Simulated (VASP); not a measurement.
# Sb3Pb (Pm-3n) in VASP: single point with PBE

Aim: the single point of Sb3Pb with PBE.

Program: VASP 6.6.1. These are calculated values, not measurements. Logs are shortened: lines on timing, memory, paths and dates and some standing lists are left out, and cuts for length are marked.

### Step 1. The cell of the first run

The structure is cubic, space group Pm-3n (No. 223). The conventional cell has a = 6.214 Å, b = 6.214 Å, c = 6.214 Å, α = 90.00°, β = 90.00°, γ = 90.00°. Around Sb (site symmetry -4m2) lie 2 Sb at 3.11 Å and 4 Pb at 3.47 Å. Around Pb (site symmetry m-3) lie 12 Sb at 3.47 Å.

The cell was built by a generator and needn't be a form met in nature.

### Step 2. Single point, PBE (species swapped into the V3Pd type (Pm-3n, No. 223))

INCAR reads:

```
PREC     = Accurate       # precision mode
ENCUT    = 520            # plane-wave cutoff, eV
EDIFF    = 1E-6           # SCF threshold, eV
ISMEAR   = 0              # smearing method
SIGMA    = 0.1            # smearing width, eV
LREAL    = F              # projectors in reciprocal space
LASPH    = T              # aspherical terms in the spheres
NELM     = 100            # most SCF steps
ALGO     = Fast           # electronic algorithm
ISIF     = 2              # what is computed and relaxed
LWAVE    = F              # write WAVECAR
LCHARG   = T              # write CHGCAR
GGA      = PE             # functional
LELF     = T              # ELF
LVHAR    = T            
NBANDS   = 39             # bands
```

KPOINTS reads:

```
regular mesh
0
Gamma
  4 4 4
```

POSCAR reads:

```
Sb3Pb
1.0
    6.2143462300      0.0000000000      0.0000000000
    0.0000000000      6.2143462300      0.0000000000
    0.0000000000      0.0000000000      6.2143462300
Sb Pb
6 2
Direct
    0.2500000000      0.0000000000      0.5000000000
    0.5000000000      0.7500000000      0.0000000000
    0.7500000000      0.0000000000      0.5000000000
    0.5000000000      0.2500000000      0.0000000000
    0.0000000000      0.5000000000      0.7500000000
    0.0000000000      0.5000000000      0.2500000000
    0.0000000000      0.0000000000      0.0000000000
    0.5000000000      0.5000000000      0.5000000000
```

Potentials or basis: VASP PAW PBE potentials, release 64 (Sb, Pb_d).

The run is started by

```bash
$ cat potpaw_PBE.64/Sb/POTCAR potpaw_PBE.64/Pb_d/POTCAR > POTCAR
$ mpirun -np 1 vasp_std > vasp.out
```

OUTCAR:

```text
PREC = Accurate
   ENCUT = 520
   EDIFF = 1E-6
   ISMEAR = 0
   LREAL = F
   LASPH = T
   NELM = 100
   ISIF = 2
   GGA = PE

 ion  position               nearest neighbor table
   1  0.250  0.000  0.500-   3 3.11   3 3.11   8 3.47   7 3.47   8 3.47   7 3.47
   2  0.500  0.750  0.000-   4 3.11   4 3.11   8 3.47   8 3.47   7 3.47   7 3.47
   3  0.750  0.000  0.500-   1 3.11   1 3.11   8 3.47   7 3.47   8 3.47   7 3.47
   4  0.500  0.250  0.000-   2 3.11   2 3.11   8 3.47   8 3.47   7 3.47   7 3.47
   5  0.000  0.500  0.750-   6 3.11   6 3.11   8 3.47   7 3.47   7 3.47   8 3.47
   6  0.000  0.500  0.250-   5 3.11   5 3.11   8 3.47   7 3.47   7 3.47   8 3.47
   7  0.000  0.000  0.000-   1 3.47   2 3.47   3 3.47   4 3.47   5 3.47   6 3.47   1 3.47   3 3.47
                             5 3.47   6 3.47   2 3.47   4 3.47
   8  0.500  0.500  0.500-   1 3.47   2 3.47   3 3.47   4 3.47   5 3.47   6 3.47   2 3.47   4 3.47
                             1 3.47   3 3.47   5 3.47   6 3.47

  LATTYP: Found a simple cubic cell.
 ALAT       =     6.2143462300

  Lattice vectors:

 A1 = (   6.2143462300,   0.0000000000,   0.0000000000)
 A2 = (   0.0000000000,   6.2143462300,   0.0000000000)
 A3 = (   0.0000000000,   0.0000000000,   6.2143462300)

Analysis of symmetry for initial positions (statically):
=====================================================================
 Subroutine PRICEL returns:
 Original cell was already a primitive cell.

 Routine SETGRP: Setting up the symmetry group for a
 simple cubic supercell.

 Subroutine GETGRP returns: Found 48 space group operations
 (whereof 24 operations were pure point group operations)
 out of a pool of 48 trial point group operations.

The static configuration has the point symmetry T_h .
 The point group associated with its full space group is O_h .

Analysis of symmetry for dynamics (positions and initial velocities):
=====================================================================
 Subroutine PRICEL returns:
 Original cell was already a primitive cell.

 Routine SETGRP: Setting up the symmetry group for a
 simple cubic supercell.

 Subroutine GETGRP returns: Found 48 space group operations
 (whereof 24 operations were pure point group operations)
 out of a pool of 48 trial point group operations.

The dynamic configuration has the point symmetry T_h .
 The point group associated with its full space group is O_h .

 Subroutine INISYM returns: Found 48 space group operations
 (whereof 24 operations are pure point group operations),
 and found     1 'primitive' translations

----------------------------------------------------------------------------------------

                                     Primitive cell

  volume of cell :     239.9862

  direct lattice vectors                    reciprocal lattice vectors
     6.214346230  0.000000000  0.000000000     0.160917973  0.000000000  0.000000000
     0.000000000  6.214346230  0.000000000     0.000000000  0.160917973  0.000000000
     0.000000000  0.000000000  6.214346230     0.000000000  0.000000000  0.160917973

  length of vectors
     6.214346230  6.214346230  6.214346230     0.160917973  0.160917973  0.160917973

  position of ions in fractional coordinates (direct lattice)
     0.250000000  0.000000000  0.500000000
     0.500000000  0.750000000  0.000000000
     0.750000000  0.000000000  0.500000000
     0.500000000  0.250000000  0.000000000
     0.000000000  0.500000000  0.750000000
     0.000000000  0.500000000  0.250000000
     0.000000000  0.000000000  0.000000000
     0.500000000  0.500000000  0.500000000

  ion indices of the primitive-cell ions
   primitive index   ion index
                 1           1
                 2           2
                 3           3
                 4           4
                 5           5
                 6           6
                 7           7
                 8           8

----------------------------------------------------------------------------------------

 KPOINTS: regular mesh

Automatic generation of k-mesh.
 Grid dimensions read from file:
 generate k-points for:    4    4    4

 Generating k-lattice:

  Cartesian coordinates                     Fractional coordinates (reciprocal lattice)
     0.040229493  0.000000000  0.000000000     0.250000000  0.000000000  0.000000000
     0.000000000  0.040229493  0.000000000     0.000000000  0.250000000  0.000000000
     0.000000000  0.000000000  0.040229493     0.000000000  0.000000000  0.250000000

  Length of vectors
     0.040229493  0.040229493  0.040229493

  Shift w.r.t. Gamma in fractional coordinates (k-lattice)
     0.000000000  0.000000000  0.000000000

 Subroutine IBZKPT returns following result:
 ===========================================

 Found     10 irreducible k-points:

 Following reciprocal coordinates:
            Coordinates               Weight
  0.000000  0.000000  0.000000      1.000000
  0.250000  0.000000  0.000000      6.000000
  0.500000  0.000000  0.000000      3.000000
  0.250000  0.250000  0.000000     12.000000
  0.500000  0.250000  0.000000     12.000000
  0.500000  0.500000  0.000000      3.000000
  0.250000  0.250000  0.250000      8.000000
  0.500000  0.250000  0.250000     12.000000
  0.500000  0.500000  0.250000      6.000000
  0.500000  0.500000  0.500000      1.000000
   k-points           NKPTS =     10   k-points in BZ     NKDIM =     10   number of bands    NBANDS=     39
   number of dos      NEDOS =    301   number of ions     NIONS =      8
   total plane-waves  NPLWV = 110592
   dimension x,y,z NGX =    48 NGY =   48 NGZ =   48
   dimension x,y,z NGXF=    96 NGYF=   96 NGZF=   96
   ions per type =               6   2
   NGX,Y,Z   is equivalent  to a cutoff of  12.84, 12.84, 12.84 a.u.
   NGXF,Y,Z  is equivalent  to a cutoff of  25.68, 25.68, 25.68 a.u.
 SYSTEM =  unknown system
   PREC   = accura    normal or accurate (medium, high low for compatibility)
   ISTART =      0    job   : 0-new  1-cont  2-samecut
   ICHARG =      2    charge: 1-file 2-atom 10-const
   ISPIN  =      1    spin polarized calculation?
   LNONCOLLINEAR =      F non collinear calculations
   LSORBIT =      F    spin-orbit coupling
   LASPH  =      T    aspherical Exc in radial PAW
   ENCUT  =  520.0 eV  38.22 Ry    6.18 a.u.  11.55 11.55 11.55*2*pi/ulx,y,z
   NELM   =    100;   NELMIN=  2; NELMDL= -5     # of ELM steps
   EDIFF  = 0.1E-05   stopping-criterion for ELM
   LREAL  =      F    real-space projection
   EDIFFG = 0.1E-04   stopping-criterion for IOM
   NSW    =      0    number of steps for IOM
   IBRION =     -1    ionic relax: 0-MD 1-quasi-New 2-CG
   NFREE  =      0    steps in history (QN), initial steepest desc. (CG)
   ISIF   =      2    stress and relaxation
   ISYM   =      2    0-nonsym 1-usesym 2-fastsym
   POTIM  = 0.5000    time-step for ionic-motion
   TEBEG  =    0.0;   TEEND  =   0.0 temperature during run
   PSTRESS=    0.0 pullay stress
   NELECT =      58.0000    total number of electrons
   NUPDOWN=      -1.0000    fix difference up-down
   EMIN   =  10.00;   EMAX   =-10.00  energy-range for DOS
   EFERMI =   0.00;   METHOD = LEGACY
   ISMEAR =     0;   SIGMA  =   0.10  broadening in eV -4-tet -1-fermi 0-gaus
   EFERMI_NEDOS =   21; number of points for ismear=-14 and -15
   IALGO  =     68    algorithm
   IMIX   =      4    mixing-type and parameters
     AMIX     =   0.40;   BMIX     =  1.00
     AMIX_MAG =   1.60;   BMIX_MAG =  1.00
  volume/ion in A,a.u.               =      30.00       202.44
  Fermi-wavevector in a.u.,A,eV,Ry     =   1.019738  1.927026 14.148238  1.039866
  Thomas-Fermi vector in A             =   2.153269
   LORBIT       =      0    0 simple, 1 ext, 2 COOP (PROOUT), +10 PAW based schemes
   GGA     = PE    functional components
   LHFCALC =     F    Hartree Fock is set to
   AEXX    =    0.0000 exact exchange contribution
   IVDW    =     0    specifies the selected vdW correction
   LEPSILON=     F    determine dielectric tensor
   LRPA    =     F    only Hartree local field effects (RPA)
 non-spin polarized calculation
 RMM-DIIS sequential band-by-band and
 Gauss-broadening in eV      SIGMA  =   0.10
  energy-cutoff  :      520.00
  volume of cell :      239.99
 maximum number of plane-waves:      6496
 NGX is ok and might be reduce to    48
   NGX = 23   NGY = 23   NGZ = 23

 number of electron      57.9999986 magnetization

 Free energy of the ion-electron system (eV)
  ---------------------------------------------------
  ext. energy  EPLUGINS =         0.00000000
  ---------------------------------------------------
  free energy    TOTEN  =       -29.80539321 eV

  energy without entropy =      -29.77358755  energy(sigma->0) =      -29.78949038

 E-fermi :   7.2065     XC(G=0):  -9.8702

 val. band max:        7.1217929932   @ k =   0.5000   0.2500   0.0000
 cond. band min:       7.2570446097   @ k =   0.2500   0.2500   0.2500
 fundamental gap:      0.1352516165
 Fermi energy:         7.2065147781

 k-point     1 :       0.0000    0.0000    0.0000
  band No.  band energies     occupation
      1      -9.8209      2.00000
      2      -9.8209      2.00000
      3      -9.8095      2.00000
      4      -9.8095      2.00000
      5      -9.8059      2.00000
      6      -9.8059      2.00000
[... 31 lines left out ...]
     38      10.6822      0.00000
     39      10.6822      0.00000

 k-point     2 :       0.2500    0.0000    0.0000
  band No.  band energies     occupation
      1      -9.8190      2.00000
      2      -9.8174      2.00000
      3      -9.8110      2.00000
      4      -9.8093      2.00000
      5      -9.8056      2.00000
      6      -9.8056      2.00000
[... 325 lines left out ...]
     38       9.7374      0.00000
     39       9.9016      0.00000

 k-point    10 :       0.5000    0.5000    0.5000
  band No.  band energies     occupation
      1      -9.8092      2.00000
      2      -9.8092      2.00000
      3      -9.8092      2.00000
      4      -9.8092      2.00000
      5      -9.8050      2.00000
      6      -9.8050      2.00000
[... 31 lines left out ...]
     38       8.9921      0.00000
     39       8.9921      0.00000

------------------------ aborting loop because EDIFF is reached ----------------------------------------

  FORCE on cell =-STRESS in cart. coord.  units (eV):
  Direction    XX          YY          ZZ          XY          YZ          ZX
  --------------------------------------------------------------------------------------
  -------------------------------------------------------------------------------------
  Total       -1.1618075     -1.1618075     -1.1618075      0.0000000     -0.0000000      0.0000000
  in kB       -7.7563683     -7.7563683     -7.7563683      0.0000000     -0.0000000      0.0000000
  external PRESSURE =      -7.7563683 kB  Pullay stress =       0.0000000 kB

 VOLUME and BASIS-vectors are now :
 -----------------------------------------------------------------------------
  energy-cutoff  :      520.00
  volume of cell :      239.99
      direct lattice vectors                 reciprocal lattice vectors
     6.214346230  0.000000000  0.000000000     0.160917973  0.000000000  0.000000000
     0.000000000  6.214346230  0.000000000     0.000000000  0.160917973  0.000000000
     0.000000000  0.000000000  6.214346230     0.000000000  0.000000000  0.160917973

 POSITION                                       TOTAL-FORCE (eV/Angst)
 -----------------------------------------------------------------------------------
      1.55359      0.00000      3.10717         0.000000      0.000000      0.000000
      3.10717      4.66076      0.00000        -0.000000      0.000000     -0.000000
      4.66076      0.00000      3.10717        -0.000000     -0.000000     -0.000000
      3.10717      1.55359      0.00000         0.000000     -0.000000      0.000000
      0.00000      3.10717      4.66076        -0.000000      0.000000      0.000000
      0.00000      3.10717      1.55359        -0.000000     -0.000000     -0.000000
      0.00000      0.00000      0.00000        -0.000000     -0.000000     -0.000000
      3.10717      3.10717      3.10717        -0.000000     -0.000000     -0.000000
 -----------------------------------------------------------------------------------
    total drift:                                0.000000     -0.000000     -0.000000

  FREE ENERGIE OF THE ION-ELECTRON SYSTEM (eV)
  ---------------------------------------------------
  free  energy   TOTEN  =       -29.8053932086 eV

  energy  without entropy=      -29.7735875497  energy(sigma->0) =      -29.78949038
```

Run time: 1.9 min. Hardware: 1 thread of AMD EPYC 7R13 (Zen 3), shared host; peak memory 0.33 GiB.

Results:

| Quantity | Value |
| --- | --- |
| Free energy | -29.8054 eV |
| Pressure | -0.8 GPa |
| Band gap on the k mesh | none (metal or under the smearing width) |

Levels at points of the mesh, in eV from the Fermi level:
| k point | band 26 | band 27 | band 28 | band 29 | band 30 | band 31 | band 32 | band 33 |
| --- | --- | --- | --- | --- | --- | --- | --- | --- |
| (0.00, 0.00, 0.00) | -1.90 | -1.90 | -1.24 | -1.24 | -1.24 | 0.90 | 0.90 | 0.90 |
| (0.50, 0.00, 0.00) | -1.61 | -0.71 | -0.71 | -0.44 | -0.44 | 0.42 | 0.42 | 1.33 |
| (0.50, 0.50, 0.00) | -1.23 | -1.00 | -1.00 | -0.43 | 0.40 | 1.21 | 1.21 | 1.23 |
| (0.50, 0.50, 0.50) | -1.21 | 0.18 | 0.18 | 0.18 | 0.18 | 0.18 | 0.18 | 0.36 |
